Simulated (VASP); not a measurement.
Consider the following.

```xyz
3
Lattice="0.0000 3.4703 3.4703 3.4703 0.0000 3.4703 3.4703 3.4703 0.0000" Properties=species:S:1:pos:R:3 pbc="T T T"
Mg     1.7352     1.7352     1.7352
Mg     5.2055     5.2055     5.2055
Sn     0.0000     0.0000     0.0000
```

Method: PBE GGA, VASP's PBE PAW potentials (set 64) (plane waves; VASP). Numerical set-up: 520 eV cut-off, 9×9×9 Γ-centred mesh, first-order Methfessel-Paxton smearing of 0.10 eV, potentials Mg Sn_d.

Task: Give the stress tensor in GPa (positive for a compressed cell).

Result: 
```
-2.10   0.00   0.00
 0.00  -2.10   0.00
 0.00   0.00  -2.10
```
The pressure is its mean diagonal, -2.10 GPa.

The compound is Mg2Sn in the antifluorite structure. This cell is one point of a volume scan, at 1.06 of the reference volume.
